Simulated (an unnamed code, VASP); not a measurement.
# Zr2CF2 (Zr2CF2 MXene bilayer, AA) in two plane-wave programs

Wanted: the spread between two codes on one cell, functional and k mesh. Of the first pair: The structure shown is the start of the unnamed-code relaxation below; VASP solves that cell, so the two are compared at the walk's first step.

Main program and level: unnamed code; plane waves, with VASP 6.6.1 beside it; PBE with D3(BJ).

### Step 1. The starting structure

The cell holds 10 atoms: 4 F, 4 Zr and 2 C. Cell: a = 3.289 Å, b = 3.289 Å, c = 54.781 Å, α = 90.0°, β = 90.0°, γ = 120.0°. Vacuum lies along c.

### Step 2. The unnamed code: relaxation, PBE with D3(BJ)

The unnamed code runs on its default PAW (the set named soft_2) files.

The two programs are compared at the cell with which this relaxation starts, whose forces are those of its first step.

Input file input.yaml:

```yaml
crystal:
  lattice:
    - [3.289, 0.0, 0.0]
    - [-1.6445, 2.848357553, 0.0]
    - [0.0, 0.0, 54.7813648066]
  atoms:
    - { symbol: F, position: [0.3333333333, 0.6666666667, 0.3915565097] }
    - { symbol: Zr, position: [0.6666666667, 0.3333333333, 0.4097668889] }
    - { symbol: C, position: [0.0, 0.0, 0.4334565465] }
    - { symbol: Zr, position: [0.3333333333, 0.6666666667, 0.4571462041] }
    - { symbol: F, position: [0.6666666667, 0.3333333333, 0.4753565833] }
    - { symbol: F, position: [0.3333333333, 0.6666666667, 0.5246434167] }
    - { symbol: Zr, position: [0.6666666667, 0.3333333333, 0.5428537959] }
    - { symbol: C, position: [0.0, 0.0, 0.5665434535] }
    - { symbol: Zr, position: [0.3333333333, 0.6666666667, 0.5902331111] }
    - { symbol: F, position: [0.6666666667, 0.3333333333, 0.6084434903] }
  periodic: [true, true, false]
kpoints:
  mp_grid: { grid: [12, 12, 1] }
hamiltonian:
  xc: pbe
  dispersion: d3bj
scf:
  occupations: { method: fermi_dirac, width: 0.05 }
  convergence: { dr2_threshold: 1.0e-09 }
relax:
  f_tol: 0.004
  max_steps: 90
  cell: {}
output:
  write_potential: true
  write_density: true
  volumetric_format: npy
```

On the command line:

```sh
$ dft run input.yaml --threads 4 --pin off --max-ram 12288MiB --backend cpu --events-out ev --progress --plain --runs-dir out
```

Numbers of over 12 decimals in the logs are rounded to 6 here.

Log:

```text
Warning: relax.cell: scf.convergence.dr2_threshold = 1e-9 eV is looser than the 2.08858034416e-10 eV advised for a relaxation that steers and ends on the stress (1e-10 eV for each atom of the cell: 10, times the square of relax.cell.stress_2d_tol = 0.05 N/m over 21.9 Å (the atoms' height at the walk's start and 5 Å past either face), 2.285e-2 GPa, over a crystal's default 0.05). What an SCF threshold leaves in a stress goes as its square root, and in the free energy as the threshold itself, and one threshold admits the most on a small cell: [figures from the program's tests cut] Set scf.convergence.dr2_threshold to 2.08858034416e-10 eV or tighter. [rest of the remark cut]
Engine: dft, aarch64-unknown-linux-gnu
Pseudopotentials: kind: paw
Pseudopotential: F, paw, valence charge 7, recommended cutoff 420 eV (normal), F.paw
Pseudopotential: Zr, paw, valence charge 12, recommended cutoff 420 eV (normal), Zr.paw
Pseudopotential: C, paw, valence charge 4, recommended cutoff 420 eV (normal), C.paw
Functional definition: PBE
  parameter kappa = 0.804
  parameter beta = 0.066725
  exchange = pbe_x(kappa = kappa, mu = beta*pi^2/3)
  correlation = pbe_c(beta = beta)
Crystal: 10 atoms, lattice volume = 513.205 Å³
Basis set: ecut = 420 eV, 10215 PW (Γ), exchange–correlation on 48×48×750 points (8 copies of the dense FFT grid, shifted against one another)
Bands: 52, of which v1, the nominal top of the filled ones, is band 42 counted from 1 (41 counted from 0)
Symmetry: 12 space group operations
Space group: P-3m1 (ITA 164), of the structure as read, at distance tolerance 8.0e-5 Å
k-points: 19 of 144
Non-local potential: F, projectors of the file, l = 0: 2, l = 1: 2, l = 2: 1
Non-local potential: Zr, projectors of the file, l = 0: 3, l = 1: 2, l = 2: 2, l = 3: 2
Non-local potential: C, projectors of the file, l = 0: 2, l = 1: 2, l = 2: 1
PAW form: soft (Blöchl's): semilocal exchange-correlation on the pseudo side does not see the compensation charge
PAW one-centre angular grid: F, 110 points (default); XC on 64 Gauss nodes
PAW one-centre angular grid: Zr, 590 points (default); XC on 64 Gauss nodes
PAW one-centre angular grid: C, 110 points (default); XC on 64 Gauss nodes
Initial density: superposition of atomic densities (neutral atoms: chi_scale 0, normalization atom), corrected by the library's trained network
Initial wavefunctions: pseudopotential atomic-orbital guess
Functional: x = pbe(κ = 0.804, μ = 0.219515), c = pbe(β = 0.066725)
SCF iter   1: F=—  HF=-20482.139913 eV  |F-HF|=—  |Δ(HF+E_count)|=         —  Δρ=3.79e-3  dr2=4.43e-1  ethr=1.77e-3  ⟨swp⟩=14.9  Hψ=6614  notcnv=0
preconditioner: auto → LDOS  [metal: Δε(μ)=0.090 eV  Ē_g=8.922 eV  σ=0.050 eV  W_gap=0.42  n_scr=34 (ndim 8)  ℏωp=10.9 eV  f_vac=0.733  D(μ)=2.41/eV (n_scr^D=16)  β→1.0]
SCF iter   2: F=—  HF=-20482.122182 eV  |F-HF|=—  |Δ(HF+E_count)|=   1.77e-2  Δρ=3.53e-3  dr2=2.13e-1  ethr=5.27e-4  ⟨swp⟩=6.4  Hψ=2477  notcnv=0  defer=34
SCF iter   3: F=—  HF=-20482.094256 eV  |F-HF|=—  |Δ(HF+E_count)|=   2.79e-2  Δρ=5.91e-4  dr2=3.51e-3  ethr=2.54e-4  ⟨swp⟩=4.7  Hψ=1928  notcnv=0  defer=38
SCF iter   4: F=—  HF=-20482.095647 eV  |F-HF|=—  |Δ(HF+E_count)|=   1.39e-3  Δρ=4.23e-4  dr2=8.55e-4  ethr=4.18e-6  ⟨swp⟩=3.6  Hψ=2278  notcnv=0  defer=41
SCF iter   5: F=—  HF=-20482.095407 eV  |F-HF|=—  |Δ(HF+E_count)|=   2.40e-4  Δρ=1.12e-4  dr2=5.74e-5  ethr=1.02e-6  ⟨swp⟩=3.5  Hψ=1944  notcnv=0  defer=40
SCF iter   6: F=—  HF=-20482.095462 eV  |F-HF|=—  |Δ(HF+E_count)|=   5.56e-5  Δρ=1.01e-4  dr2=8.91e-5  ethr=6.83e-8  ⟨swp⟩=2.9  Hψ=2181  notcnv=0  defer=32
SCF iter   7: F=—  HF=-20482.095444 eV  |F-HF|=—  |Δ(HF+E_count)|=   1.80e-5  Δρ=3.15e-5  dr2=4.38e-6  ethr=6.83e-8  ⟨swp⟩=3.1  Hψ=1845  notcnv=0  defer=33
SCF iter   8: F=—  HF=-20482.095069 eV  |F-HF|=—  |Δ(HF+E_count)|=   3.75e-4  Δρ=1.00e-5  dr2=4.01e-7  ethr=5.21e-9  ⟨swp⟩=3.1  Hψ=2174  notcnv=0  defer=32
SCF iter   9: F=—  HF=-20482.095069 eV  |F-HF|=—  |Δ(HF+E_count)|=   8.85e-8  Δρ=2.49e-6  dr2=2.08e-8  ethr=4.77e-10  ⟨swp⟩=3.3  Hψ=2201  notcnv=0  defer=32
SCF iter  10: F=-20482.095069 eV  HF=-20482.095069 eV  |F-HF|=1.46e-11  |Δ(HF+E_count)|=   7.53e-9  Δρ=4.40e-7  dr2=8.48e-10  ethr=1.19e-12  ⟨swp⟩=10.9  Hψ=9278  notcnv=0
SCF 1 converged in 10 iterations: F = -20482.095069 eV  dr2 = 8.48e-10
[...]
preconditioner: auto → LDOS  [metal: Δε(μ)=0.050 eV  Ē_g=8.338 eV  σ=0.050 eV  W_gap=0.24  n_scr=34 (ndim 8)  ℏωp=10.9 eV  f_vac=0.733  D(μ)=2.75/eV (n_scr^D=16)  β→1.0]
SCF iter   2: F=—  HF=-20484.429350 eV  |F-HF|=—  |Δ(HF+E_count)|=   4.78e-4  Δρ=3.39e-6  dr2=3.26e-8  ethr=2.03e-11  ⟨swp⟩=5.6  Hψ=3894  notcnv=0
SCF iter   3: F=-20484.429350 eV  HF=-20484.429350 eV  |F-HF|=6.55e-10  |Δ(HF+E_count)|=   5.02e-9  Δρ=3.53e-7  dr2=5.83e-10  ethr=1.19e-12  ⟨swp⟩=17.6  Hψ=10280  notcnv=0
SCF 7 converged in 3 iterations: F = -20484.429350 eV  dr2 = 5.83e-10
relax step   7: F+E_penalty+E_count = -20484.42935040 eV  Δ(F+E_penalty+E_count) = +2.757e-4 eV  max|allowed force component| = 3.366e-3 eV/Å  Δτ_max = 0.0000 Å  P = +0.011 N/m  Ω = 512.784 Å³  fix = [c, alpha, beta]  reactions: c +0.000 N/m  stress off target by 1.11e-2 N/m on what of the cell is left free  SCF on the basis re-selected at this cell (its energy is not comparable with the rows above)  (3 SCF iters)
basis re-selected at this cell: Δ(F+E_penalty+E_count) = +2.757e-4 eV, ΔP = +0.032 N/m vs the last step (what re-selecting the basis moved, of the pressure what is left beyond the Pulay correction that the steps carried, after the strain that the cell walked since its last selection, with what the two solves' SCF thresholds leave and, on support functions, any second-order correction that the steps lacked; it is no m [...]
WARN: The output density's exchange-correlation potential varies sharply where the density is thin. Do not read a vacuum level from v_tot or v_xc, or from such a field of the output density. On a cell that repeats whose density bears no net charge and no dipole along the vacuum's axis use v_es (v_loc + v_h of the components); under efield.dipole_correction with no amplitude use v_es + v_field, which holds any externa [...]
SCF converged after 3 iterations
Free energy (F): -20484.429350 eV
Harris-Foulkes:  -20484.429350 eV  (|F-HF|=6.55e-10)
Internal energy: -20484.406311 eV  (E = F + TS)
E sigma→0 (E₀):  -20484.417831 eV
Entropy (-TS):   -0.023040 eV (-2.304 meV/atom)
Fermi energy:    -3.990635 eV
--- Per-component energies (eV) ---
  E_band       = -1858.711352
  E_kinetic    = 2348.191937
  E_local      = -624725.262032  (includes V_loc(G=0)·N_el)
  E_nonlocal   = 661.996278
  E_hartree    = 310876.826174
  E_xc         = -1069.499118
  E_vxc        = -1302.031252  (∫ρ·V_xc dr)
  E_paw        = -12813.992293  (= ΣΔE_a)
  E_vpaw       = -595.275504  (= ΣTr[D̂ρ^β])
  E_aug_tail   = 0.008252  (compensation charges beyond the density's cutoff)
  E_ewald      = 304239.625651
  E_disp       = -2.301160  (pairwise vdW)
  E_smearing   = -0.023040  (= −TS)
  E_closure    = -0.000000  (closes the sum)
  Σ components = -20484.429350   (vs F -20484.429350, Δ=0.00e0)
--- Forces (eV/Å), atoms counted from 1 ---
  atom   1  F      0.00000000     0.00000000     0.00334220
  atom   2  Zr     0.00000000     0.00000000    -0.00144751
  atom   3  C      0.00000000     0.00000000    -0.00307802
  atom   4  Zr    -0.00000000    -0.00000000     0.00161046
  atom   5  F     -0.00000000    -0.00000000    -0.00336596
  atom   6  F     -0.00000000     0.00000000     0.00336596
  atom   7  Zr     0.00000000     0.00000000    -0.00161046
  atom   8  C      0.00000000    -0.00000000     0.00307802
  atom   9  Zr    -0.00000000    -0.00000000     0.00144751
  atom  10  F      0.00000000    -0.00000000    -0.00334220
  max |Σ_I F_I| component: 1.66e-17 eV/Å
--- 2D stress c σ (N/m, compression-positive) ---
        0.011093       0.000000      -0.000000
       -0.000000       0.011093       0.000000
       -0.000000       0.000000       0.000000
  P = ½ c Tr σ = 0.0111 N/m
--- Band table (eV; the first three rows and the last of 19) ---
  k-point 0: bands = [... 38 lower, -7.0602, -7.0602, -3.8238, -3.8238, -3.8104, -3.8104, -3.6116, -3.5129, ... 6 higher]
  k-point 1: bands = [... 38 lower, -7.0897, -7.0759, -4.0746, -4.0657, -3.6762, -3.6616, -3.5398, -3.4585, ... 6 higher]
  k-point 2: bands = [... 38 lower, -7.1148, -7.1020, -4.6353, -4.6176, -3.2949, -3.2534, -3.2526, -3.2378, ... 6 higher]
  k-point 18: bands = [... 38 lower, -7.3777, -7.3756, -3.5784, -3.5672, -2.8088, -2.8088, -2.7025, -2.7025, ... 6 higher]
  the weakly bound empty levels are not read free of the cell's end (no_gap_told)
--- Relaxed structure (6 steps of the walk, 6 accepted, 1 SCFs on fresh bases) ---
  F+E_penalty+E_count = -20484.42935040 eV   max|allowed force component| = 3.366e-3 eV/Å   (the final SCF, on the basis selected at the relaxed cell)
  cell:  # Å, volume = 512.7840 Å³
    - [3.287649, 0, 0]
    - [-1.643825, 2.847188, 0]
    - [0, 0, 54.7813648066]
  atoms:
    - { symbol: F, position: [0.333333, 0.666667, 0.388130] }
    - { symbol: Zr, position: [0.666667, 0.333333, 0.412484] }
    - { symbol: C, position: [9.204518180976955e-19, 0, 0.434950] }
    - { symbol: Zr, position: [0.333333, 0.666667, 0.457399] }
    - { symbol: F, position: [0.666667, 0.333333, 0.481390] }
    - { symbol: F, position: [0.333333, 0.666667, 0.518610] }
    - { symbol: Zr, position: [0.666667, 0.333333, 0.542601] }
    - { symbol: C, position: [-9.204518180976951e-19, 0, 0.565050] }
    - { symbol: Zr, position: [0.333333, 0.666667, 0.587516] }
    - { symbol: F, position: [0.666667, 0.333333, 0.611870] }
```

The job ended after 64 s (4 threads of Arm Neoverse V1, shared host; peak memory 1.3 GiB).

The column dr2 measures how far the density is from self-consistency, as an energy; F and HF (Harris–Foulkes) agree once it is small.

(Part 1 of 2 ends here.)

[Lines on the potential files, build, host, timing and source positions are cut from VASP's logs without a mark.]

[Logs are printed without paths, hosts, clocks, repeated set-up lines and the standing remarks that a program may print on its own settings, such as how far it seeks lower states.]

[Hosts, paths, dates, database ids (printed as entryN), source tags and the programs' standing remarks are cut or masked in the printed files.]

[VASP runs that did not converge can be left out without a line of their own.]
